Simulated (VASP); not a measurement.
These are revTPSS meta-GGA, VASP's PBE PAW potentials (set 64) (plane waves; VASP) values and carry that method's errors.

VASP input:

**INCAR**
```
! general
SYSTEM  = ZnS
PREC    = Accurate
ENCUT   = 520
LREAL   = .FALSE.
LASPH   = .TRUE.

! electronic loop
EDIFF   = 1E-7
NELM    = 100
ALGO    = Normal
LMAXMIX = 4
LMIXTAU = .TRUE.

! smearing
ISMEAR  = -5

! functional
METAGGA = RTPSS

! ions
ISIF    = 2

! output
LWAVE   = .FALSE.
LCHARG  = .FALSE.
LORBIT  = 11
NEDOS   = 601

! other
LEFG    = .TRUE.
```

**POSCAR**
```
ZnS
12.4694430
  0.1526675345  -0.2644279230   0.0000000000
  0.1526675345   0.2644279230   0.0000000000
  0.0000000000   0.0000000000   0.4999999943
Zn S
2 2
direct
  0.6666670000   0.3333330000   0.5001702709
  0.3333330000   0.6666670000   0.0001702709
  0.6666670000   0.3333330000   0.8748297291
  0.3333330000   0.6666670000   0.3748297291
```

### KPOINTS
```
Automatic mesh
0
gamma
  8 8 4
```

### KPOINTS_OPT
```
k-points along high-symmetry lines
6
Line-mode
Reciprocal
  0.000000   0.000000   0.000000 ! GAMMA
  0.000000   0.500000   0.000000 ! M

  0.000000   0.500000   0.000000 ! M
 -0.333333   0.666667   0.000000 ! K

 -0.333333   0.666667   0.000000 ! K
  0.000000   0.000000   0.000000 ! GAMMA

  0.000000   0.000000   0.000000 ! GAMMA
  0.000000   0.000000   0.500000 ! A

  0.000000   0.000000   0.500000 ! A
  0.000000   0.500000   0.500000 ! L

  0.000000   0.500000   0.500000 ! L
 -0.333333   0.666667   0.500000 ! H

 -0.333333   0.666667   0.500000 ! H
  0.000000   0.000000   0.500000 ! A

  0.000000   0.500000   0.500000 ! L
  0.000000   0.500000   0.000000 ! M

 -0.333333   0.666667   0.500000 ! H
 -0.333333   0.666667   0.000000 ! K
```

POTCAR, in this order: Zn S (PBE.64 set). Program: vasp_std.

The resulting files:

File OSZICAR:
```
       N       E                     dE             d eps       ncg     rms          rms(c)
DAV:   1     0.232241044095E+03    0.23224E+03   -0.17386E+04  1320   0.197E+03
DAV:   2     0.102232868347E+02   -0.22202E+03   -0.21702E+03  1350   0.385E+02
DAV:   3    -0.101080057676E+02   -0.20331E+02   -0.20254E+02  1614   0.120E+02
DAV:   4    -0.105865335942E+02   -0.47853E+00   -0.47805E+00  1524   0.187E+01
DAV:   5    -0.105949716342E+02   -0.84380E-02   -0.84368E-02  1622   0.254E+00    0.129E+01
DAV:   6    -0.645820636981E+01    0.41368E+01   -0.12399E+01  1600   0.701E+01    0.637E+00
DAV:   7    -0.548440919247E+01    0.97380E+00   -0.20643E+00  1440   0.149E+01    0.350E+00
DAV:   8    -0.490050572384E+01    0.58390E+00   -0.12239E+00  1520   0.151E+01    0.210E+00
DAV:   9    -0.536451160941E+01   -0.46401E+00   -0.57973E-01  1528   0.124E+01    0.628E-01
DAV:  10    -0.560563014984E+01   -0.24112E+00   -0.25107E-01  1320   0.572E+00    0.713E-01
DAV:  11    -0.565442902279E+01   -0.48799E-01   -0.46584E-02  1446   0.256E+00    0.430E-01
DAV:  12    -0.565104979195E+01    0.33792E-02   -0.92388E-03  1392   0.102E+00    0.158E-01
DAV:  13    -0.565621502259E+01   -0.51652E-02   -0.57499E-03  1606   0.103E+00    0.233E-01
DAV:  14    -0.565733010086E+01   -0.11151E-02   -0.12990E-03  1398   0.352E-01    0.978E-02
DAV:  15    -0.565755259709E+01   -0.22250E-03   -0.12932E-04  1506   0.191E-01    0.898E-02
DAV:  16    -0.565747698035E+01    0.75617E-04   -0.28366E-04  1434   0.107E-01    0.323E-02
DAV:  17    -0.565746616728E+01    0.10813E-04   -0.94203E-05  1550   0.129E-01    0.192E-02
DAV:  18    -0.565755861268E+01   -0.92445E-04   -0.54011E-05  1362   0.658E-02    0.108E-02
DAV:  19    -0.565758228656E+01   -0.23674E-04   -0.15430E-05  1476   0.293E-02    0.738E-03
DAV:  20    -0.565758292961E+01   -0.64304E-06   -0.10736E-06  1560   0.115E-02    0.497E-03
DAV:  21    -0.565758368316E+01   -0.75355E-06   -0.86304E-07  1446   0.109E-02    0.269E-03
DAV:  22    -0.565758469564E+01   -0.10125E-05   -0.31175E-07  1188   0.513E-03    0.573E-04
DAV:  23    -0.565758497401E+01   -0.27837E-06   -0.58025E-08   864   0.210E-03    0.445E-04
DAV:  24    -0.565758486941E+01    0.10460E-06   -0.88670E-09   726   0.110E-03    0.156E-04
DAV:  25    -0.565758476864E+01    0.10077E-06   -0.29739E-09   732   0.746E-04    0.169E-04
DAV:  26    -0.565758485042E+01   -0.81779E-07   -0.27557E-09   720   0.801E-04
   1 F= -.56575849E+01 E0= -.56575849E+01  d E =0.000000E+00
       N       E                     dE             ncg
       N       E                     dE             ncg
```

File OUTCAR:
```
------------------------ aborting loop because EDIFF is reached ----------------------------------------
  FORCE on cell =-STRESS in cart. coord.  units (eV):
  Direction    XX          YY          ZZ          XY          YZ          ZX
  --------------------------------------------------------------------------------------
  Total        0.0382072      0.0382072      0.0524683      0.0000000     -0.0000000      0.0000000
  in kB        0.7820975      0.7820974      1.0740200      0.0000000     -0.0000000      0.0000000
  external PRESSURE =       0.8794050 kB  Pullay stress =       0.0000000 kB
  volume of cell :       78.27
      direct lattice vectors                 reciprocal lattice vectors
     1.903679119 -3.297268913  0.000000000     0.262649306 -0.151640650  0.000000000
     1.903679119  3.297268913  0.000000000     0.262649306  0.151640650  0.000000000
     0.000000000  0.000000000  6.234721429     0.000000000  0.000000000  0.160392090
  FREE ENERGIE OF THE ION-ELECTRON SYSTEM (eV)
  ---------------------------------------------------
  free  energy   TOTEN  =        -5.6575848504 eV

  energy  without entropy=       -5.6575848504  energy(sigma->0) =       -5.65758485

 total charge

# of ion       s       p       d       tot
------------------------------------------
    1        0.509   0.486   9.847  10.843
    2        0.509   0.486   9.847  10.843
    3        1.303   2.448   0.000   3.751
    4        1.303   2.448   0.000   3.751
--------------------------------------------------
tot          3.625   5.868  19.694  29.187

 Electric field gradients after diagonalization (V/A^2)
 (convention: |V_zz| > |V_xx| > |V_yy|)
----------------------------------------------------------------------
 ion       V_xx      V_yy      V_zz     asymmetry (V_yy - V_xx)/ V_zz
----------------------------------------------------------------------
   1      -0.167    -0.154     0.321       0.040
   2      -0.167    -0.154     0.321       0.040
   3      -1.305    -1.304     2.609       0.000
   4      -1.305    -1.304     2.609       0.000
```
(Selected blocks of OUTCAR.)

The compound is ZnS in the wurtzite structure, the high-temperature form. It was relaxed first. All atoms sit on threefold axes, so the asymmetry of the electric field gradient is zero by symmetry; the 0.040 printed for Zn is numerical noise on a small gradient.
